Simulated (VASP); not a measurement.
VASP runs on ZnSe (space group F-43m) share one base input (PBE GGA, plane waves, VASP's PBE PAW potentials (set 64)) and change the settings named in each case.

File KPOINTS:
```
K-points
0
gamma
10 10 10
0 0 0
```

### INCAR
```
! general
SYSTEM =ZnSe
PREC   =Accurate
ENCUT  =300
LREAL  =F
LASPH  =T

! electronic loop
EDIFF  =1E-6
NELM   =100
ALGO   =Normal
LMAXMIX=4

! smearing
ISMEAR =-1
SIGMA  =0.02

! functional
GGA    =PE

! ions
ISIF   =2

! output
LWAVE  =F
LCHARG =F
```

### POSCAR
```
ZnSe
1.0
  0.0000000000   2.8202650000   2.8202650000
  2.8202650000   0.0000000000   2.8202650000
  2.8202650000   2.8202650000   0.0000000000
Zn Se
1 1
Cart
  0.0000000000   0.0000000000   0.0000000000
  4.2303975000   4.2303975000   4.2303975000
```

POTCAR, in this order: Zn Se (PBE.64 set). Program: vasp_std.

| change | E (eV/atom) | P (GPa) | gap on the mesh (eV) |
|---|---|---|---|
| base run | -3.0043 | 3.25 | 1.34 |
| GGA removed, POTCAR Zn Se (LDA.64 set) | ? | ? | ? |
| GGA_COMPAT = .FALSE., LNONCOLLINEAR = .TRUE., LSORBIT = .TRUE., MAGMOM = 0.0 0.0 0.0 0.0 0.0 0.0, program vasp_ncl | ? | ? | ? |
| KPOINTS 6×6×6 Γ-centred mesh | -3.0014 | 3.28 | 1.34 |
| LDAU = .TRUE., LDAUJ = 0 0, LDAUL = 2 -1, LDAUTYPE = 2, LDAUU = 5.0 0 | -2.8034 | 1.90 | 1.62 |

What belongs in the gaps?

- GGA_COMPAT = .FALSE., LNONCOLLINEAR = .TRUE., LSORBIT = .TRUE., MAGMOM = 0.0 0.0 0.0 0.0 0.0 0.0, program vasp_ncl, E (eV/atom): -3.0155
- GGA_COMPAT = .FALSE., LNONCOLLINEAR = .TRUE., LSORBIT = .TRUE., MAGMOM = 0.0 0.0 0.0 0.0 0.0 0.0, program vasp_ncl, P (GPa): 3.26
- GGA_COMPAT = .FALSE., LNONCOLLINEAR = .TRUE., LSORBIT = .TRUE., MAGMOM = 0.0 0.0 0.0 0.0 0.0 0.0, program vasp_ncl, gap on the mesh (eV): 1.22
- GGA removed, POTCAR Zn Se (LDA.64 set), E (eV/atom): -3.6806
- GGA removed, POTCAR Zn Se (LDA.64 set), P (GPa): -2.36
- GGA removed, POTCAR Zn Se (LDA.64 set), gap on the mesh (eV): 1.12

Energies of different potentials or functionals have different zeros.

The structure comes from a computed database's ZnSe entry, with its cell scaled, so the pressures and gaps are not those of the equilibrium volume. The pressures also carry a Pulay error from the 300 eV cutoff. How the phase stands against other phases isn't given here. The cell was not relaxed at this level.
